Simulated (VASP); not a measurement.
Level of theory: PBE GGA, VASP's PBE PAW potentials (set 64) (plane waves; VASP).

VASP input:

### INCAR
```
! general
SYSTEM = SiS2
PREC   = Accurate
ENCUT  = 400   ! plane-wave cut-off (eV)
LREAL  = .FALSE.   ! projection in real space or not
LASPH  = .TRUE.

! electronic loop
EDIFF  = 1E-6
NELM   = 100
ALGO   = Normal

! smearing
ISMEAR = 0   ! Gaussian
SIGMA  = 0.05   ! width (eV)

! functional
GGA    = PE

! output
LWAVE  = .TRUE.
LCHARG = .FALSE.
```

File POSCAR:
```
SiS2
1
   -3.0986838844     5.4039005131     2.7938954536
    3.0986838844    -5.4039005131     2.7938954536
    3.0986838844     5.4039005131    -2.7938954536
Si S
2 4
Direct
  0.7500000000   0.7500000000   0.0000000000
  0.2500000000   0.2500000000   1.0000000000
  0.8936163184   0.8136403288   0.7072566472
  0.1063836816   0.1863596712   0.2927433528
  0.6063836816   0.3136403288   0.9200240105
  0.3936163184   0.6863596712   0.0799759895
```

**KPOINTS**
```
Automatic mesh
0
Gamma
4 4 4
0 0 0
```

POTCAR, in this order: Si S (PBE.64 set). Program: vasp_std.

What VASP printed:

File OSZICAR:
```
       N       E                     dE             d eps       ncg     rms          rms(c)
DAV:   1     0.162207151884E+03    0.16221E+03   -0.10984E+04   720   0.106E+03
DAV:   2    -0.176475550015E+02   -0.17985E+03   -0.17290E+03  1040   0.203E+02
DAV:   3    -0.320751050159E+02   -0.14428E+02   -0.14350E+02   856   0.669E+01
DAV:   4    -0.324502762885E+02   -0.37517E+00   -0.37381E+00   968   0.124E+01
DAV:   5    -0.324613048700E+02   -0.11029E-01   -0.11024E-01   928   0.210E+00    0.177E+01
DAV:   6    -0.315762762079E+02    0.88503E+00   -0.15299E+00   852   0.591E+00    0.105E+01
DAV:   7    -0.314467322780E+02    0.12954E+00   -0.11948E+00   800   0.528E+00    0.280E+00
DAV:   8    -0.314428255643E+02    0.39067E-02   -0.12427E-01   852   0.205E+00    0.815E-01
DAV:   9    -0.314427922842E+02    0.33280E-04   -0.46220E-03   836   0.430E-01    0.450E-01
DAV:  10    -0.314430528940E+02   -0.26061E-03   -0.15725E-03   948   0.231E-01    0.967E-02
DAV:  11    -0.314430809008E+02   -0.28007E-04   -0.13966E-04   848   0.805E-02    0.901E-02
DAV:  12    -0.314430809742E+02   -0.73426E-07   -0.30474E-05   856   0.291E-02    0.331E-02
DAV:  13    -0.314430945173E+02   -0.13543E-04   -0.22813E-05   820   0.303E-02    0.290E-02
DAV:  14    -0.314430939991E+02    0.51826E-06   -0.12365E-06   572   0.760E-03
   1 F= -.31443094E+02 E0= -.31443094E+02  d E =-.168514E-15
```

OUTCAR:
```
------------------------ aborting loop because EDIFF is reached ----------------------------------------
  FORCE on cell =-STRESS in cart. coord.  units (eV):
  Direction    XX          YY          ZZ          XY          YZ          ZX
  --------------------------------------------------------------------------------------
  Total        0.0924998      0.1069717      0.0162794     -0.0000000      0.0000000      0.0000000
  in kB        0.7919480      0.9158511      0.1393783     -0.0000000      0.0000000      0.0000000
  external PRESSURE =       0.6157258 kB  Pullay stress =       0.0000000 kB
  volume of cell :      187.13
      direct lattice vectors                 reciprocal lattice vectors
    -3.098683884  5.403900513  2.793895454     0.000000000  0.092525760  0.178961600
     3.098683884 -5.403900513  2.793895454     0.161358828  0.000000000  0.178961600
     3.098683884  5.403900513 -2.793895454     0.161358828  0.092525760  0.000000000
 POSITION                                       TOTAL-FORCE (eV/Angst)
 -----------------------------------------------------------------------------------
      0.00000      0.00000      4.19084         0.000000     -0.000000     -0.000000
      0.00000      0.00000      1.39695         0.000000     -0.000000     -0.000000
      1.94374      4.25413      2.79390        -0.010485     -0.010024      0.000000
      1.15494      1.14977      0.00000         0.010485      0.010024     -0.000000
      1.94374      6.55367     -0.00000        -0.010485      0.010024      0.000000
      1.15494     -1.14977      2.79390         0.010485     -0.010024     -0.000000
 -----------------------------------------------------------------------------------
    total drift:                               -0.000000     -0.000000     -0.000000
  FREE ENERGIE OF THE ION-ELECTRON SYSTEM (eV)
  ---------------------------------------------------
  free  energy   TOTEN  =       -31.4430939991 eV

  energy  without entropy=      -31.4430939991  energy(sigma->0) =      -31.44309400
```
(Selected blocks of OUTCAR.)

Without a dispersion term in the relaxation, distances and binding between the weakly bound layers, chains or molecules are unreliable, and so is what depends on them.

The structure comes from a computed database's SiS2 entry (Ibam); how it stands against other phases isn't given here. It was relaxed first, which changed the volume by +19 %.
